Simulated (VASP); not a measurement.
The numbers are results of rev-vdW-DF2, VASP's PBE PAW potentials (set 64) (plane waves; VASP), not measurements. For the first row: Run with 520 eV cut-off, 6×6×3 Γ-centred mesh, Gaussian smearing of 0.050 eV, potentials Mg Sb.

```json
[
 {"system": "Mg₃Sb₂ (a-la2o3)", "energy (eV/atom)": "-1.5229"},
 {"system": "Mg (hcp)", "energy (eV/atom)": "-0.2462"},
 {"system": "Sb (a7)", "energy (eV/atom)": "-2.4711"}
]
```

The references are the elements' solids at the same level; no temperature or zero-point terms are added.  Spin-orbit coupling is left out.

Question: What is the formation energy per atom of Mg₃Sb₂?

Answer: The references average (3×(-0.2462) + 2×(-2.4711))/5 = -1.1362 eV, so the formation energy is -1.5229 − (-1.1362) = -0.387 eV/atom.
